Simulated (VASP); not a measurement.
OSZICAR of a VASP run on OSi₂₁₅:

File OSZICAR:
```
       N       E                     dE             d eps       ncg     rms          rms(c)
DAV:   1    -0.117414655600E+04   -0.11741E+04   -0.11586E-05  2976   0.568E-03    0.442E-03
RMM:   2    -0.117414655475E+04    0.12557E-05   -0.54647E-06  1778   0.219E-03    0.120E-03
RMM:   3    -0.117414655473E+04    0.20402E-07   -0.14106E-06  1735   0.105E-03    0.888E-04
RMM:   4    -0.117414655474E+04   -0.17921E-07   -0.38714E-07  1366   0.573E-04
   1 F= -.11741466E+04 E0= -.11741278E+04  d E =-.374560E-01  mag=     1.0000
```

Question: Which electronic solver shows in the log?

Answer: It is blocked Davidson (ALGO = Normal, or the opening steps of other solvers) and then RMM-DIIS (ALGO = Fast or VeryFast). The INCAR had ALGO = Fast.

Question: How was spin treated?

Answer: Collinear spin (ISPIN = 2): the summary line carries one mag value, 1.00 μB in the cell.

Question: Can the final energy be trusted as converged?

Answer: The electronic steps converged, with EDIFF = 1E-6, NELM = 100 (PBE GGA, plane waves, VASP's PBE PAW potentials (set 64)). This is a single point at fixed positions, not a relaxation: forces of up to 0.72 eV/Å remain, so the energy is not that of a relaxed defect.  The cell is charged, with a uniform compensating background.  The supercell is sampled at Γ alone, which is coarse: total energies, pressure and levels can be off, energies of defects by several tenths of an eV.

The cell is a supercell with a defect, built from Si (diamond): O_Si, charge +1. The total moment is imposed (NUPDOWN), so this need not be the lowest spin state.
